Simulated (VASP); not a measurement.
Calculation: PBE GGA, VASP's PBE PAW potentials (set 64) (plane waves; VASP).

The input files of a VASP run:

### KPOINTS
```
Automatic mesh
0
Gamma
 8 8 8
```

POSCAR:
```
KI
1.0
  0.0000000000   3.0132558789   3.0132558789
  3.0132558789   0.0000000000   3.0132558789
  3.0132558789   3.0132558789   0.0000000000
K I
1 1
Cartesian
  3.0132558789   6.0265117578   3.0132558789
  3.0132558789   3.0132558789   3.0132558789
```

**INCAR**
```
ALGO = Normal
EDIFF = 1E-6
EDIFFG = -0.02
ENCUT = 500
GGA = PE
IBRION = 2
ISIF = 3
ISMEAR = 0
LASPH = .TRUE.
LCHARG = .FALSE.
LMAXMIX = 4
LREAL = .FALSE.
LWAVE = .FALSE.
NELM = 100
NSW = 40
PREC = Accurate
PSTRESS = 200
SIGMA = 0.05
SYSTEM = KI
```

POTCAR, in this order: K_sv I (PBE.64 set). Program: vasp_std.

Output of the run:

**OSZICAR**
```
       N       E                     dE             d eps       ncg     rms          rms(c)
DAV:   1     0.978447928977E+02    0.97845E+02   -0.70939E+03   696   0.117E+03
DAV:   2     0.102466137393E+01   -0.96820E+02   -0.89137E+02   816   0.270E+02
DAV:   3    -0.397068629549E+01   -0.49953E+01   -0.49646E+01   900   0.554E+01
DAV:   4    -0.419365242873E+01   -0.22297E+00   -0.22281E+00  1180   0.110E+01
DAV:   5    -0.419529639708E+01   -0.16440E-02   -0.16439E-02   884   0.949E-01    0.931E+00
DAV:   6    -0.413504821768E+01    0.60248E-01   -0.81406E-02   832   0.205E+00    0.609E+00
DAV:   7    -0.413343267755E+01    0.16155E-02   -0.13279E-01   876   0.247E+00    0.637E-01
DAV:   8    -0.413193484899E+01    0.14978E-02   -0.21391E-02   836   0.130E+00    0.159E-01
DAV:   9    -0.413209434227E+01   -0.15949E-03   -0.89010E-04   936   0.234E-01    0.103E-01
DAV:  10    -0.413220663861E+01   -0.11230E-03   -0.15385E-04   832   0.106E-01    0.801E-02
DAV:  11    -0.413221039301E+01   -0.37544E-05   -0.18980E-05   888   0.470E-02    0.107E-02
DAV:  12    -0.413221053131E+01   -0.13830E-06   -0.13835E-06   684   0.106E-02
   1 F= 0.26983673E+01 E0= 0.26983673E+01  d E =0.269837E+01
```

**OUTCAR**
```
------------------------ aborting loop because EDIFF is reached ----------------------------------------
  FORCE on cell =-STRESS in cart. coord.  units (eV):
  Direction    XX          YY          ZZ          XY          YZ          ZX
  --------------------------------------------------------------------------------------
  Total        6.8143257      6.8143257      6.8143257      0.0000000     -0.0000000      0.0000000
  in kB      199.5241348    199.5241348    199.5241348      0.0000000     -0.0000000      0.0000000
  external PRESSURE =      -0.4758652 kB  Pullay stress =     200.0000000 kB
  volume of cell :       54.72
      direct lattice vectors                 reciprocal lattice vectors
     0.000000000  3.013255879  3.013255879    -0.165933469  0.165933469  0.165933469
     3.013255879  0.000000000  3.013255879     0.165933469 -0.165933469  0.165933469
     3.013255879  3.013255879  0.000000000     0.165933469  0.165933469 -0.165933469
  FREE ENERGIE OF THE ION-ELECTRON SYSTEM (eV)
  ---------------------------------------------------
  free  energy   TOTEN  =        -4.1322105313 eV

  energy  without entropy=       -4.1322105313  energy(sigma->0) =       -4.13221053
  enthalpy is  TOTEN    =         2.6983673360 eV   P V=        6.8305778673

 reached required accuracy - stopping structural energy minimisation
```
(Selected blocks of OUTCAR.)

The compound is KI in the rock salt structure. It was relaxed first under an external pressure of 20 GPa. At this pressure real KI has the CsCl structure, so the compressed rock salt cell is hypothetical, kept by its symmetry.
